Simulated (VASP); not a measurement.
VASP ran on this input.

### INCAR
```
SYSTEM = HgSe
PREC = Accurate
ENCUT = 400
EDIFF = 1E-6
NELM = 100
ALGO = Normal
LREAL = .FALSE.
LASPH = .TRUE.
ISMEAR = 0
SIGMA = 0.05
GGA = PE
LMAXMIX = 6
LWAVE = .FALSE.
LCHARG = .FALSE.
ISIF = 2
NBANDS = 7
```

**POSCAR**
```
HgSe
1
    0.0000000000     3.0400000000     3.0400000000
    3.0400000000     0.0000000000     3.0400000000
    3.0400000000     3.0400000000     0.0000000000
Hg Se
1 1
Direct
  0.0000000000   0.0000000000   0.0000000000
  0.2500000000   0.2500000000   0.2500000000
```

File KPOINTS:
```
Automatic mesh
0
Gamma
6 6 6
0 0 0
```

POTCAR, in this order: Hg Se (PBE.64 set). Program: vasp_std.

The resulting files:

### standard output
```
 POSCAR found type information on POSCAR HgSe
 POSCAR found :  2 types and       2 ions
 Reading from existing POTCAR
 Reading from existing POTCAR
 LDA part: xc-table for (Slater+PW92), standard interpolation

 -----------------------------------------------------------------------------
|                                                                             |
|     EEEEEEE  RRRRRR   RRRRRR   OOOOOOO  RRRRRR      ###     ###     ###     |
|     E        R     R  R     R  O     O  R     R     ###     ###     ###     |
|     E        R     R  R     R  O     O  R     R     ###     ###     ###     |
|     EEEEE    RRRRRR   RRRRRR   O     O  RRRRRR       #       #       #      |
|     E        R   R    R   R    O     O  R   R                               |
|     E        R    R   R    R   O     O  R    R      ###     ###     ###     |
|     EEEEEEE  R     R  R     R  OOOOOOO  R     R     ###     ###     ###     |
|                                                                             |
|     The number of bands is not sufficient to hold all electrons. I am       |
|     sorry, but this calculation does not make sense. If you want to         |
|     calculate only selected states, you need to set either EFERMI or        |
|     EREF. EREF specifies around which energy states are supposed to be      |
|     calculated.                                                             |
|     I found NBANDS = 7, NELECT = 18.                                        |
|                                                                             |
|       ---->  I REFUSE TO CONTINUE WITH THIS SICK JOB ... BYE!!! <----       |
|                                                                             |
 -----------------------------------------------------------------------------
```

Task: Read input and log: which fault does this run have?
A. the mesh has unequal divisions along equivalent axes and breaks the lattice's symmetry
B. ISPIN is misspelt, so the run is not spin-polarised
C. ENCUT is too low for a cell relaxation, so Pulay stress biases the volume
D. NBANDS is too small to hold all electrons

Result: D, NBANDS is too small to hold all electrons. VASP stops with an error: The number of bands is not sufficient to hold all electrons. I am sorry, but this calculation does not make sense. If you want to calculate only selected states, you need to set either EFERMI or EREF. EREF specifies around which energy states are supposed to be calculated. I found NBANDS = 7, NELECT = 18. ----> I REFUSE TO CONTINUE WITH THIS SICK JOB ... BYE!!! <----

To mend it, remove NBANDS.

The mended run (PBE GGA, plane waves, VASP's PBE PAW potentials (set 64)) converges, and its OSZICAR ends with
```
   1 F= -.40032164E+01 E0= -.40030378E+01  d E =-.357089E-03
```

The compound is HgSe in the zinc blende structure. The cell was not relaxed at this level.
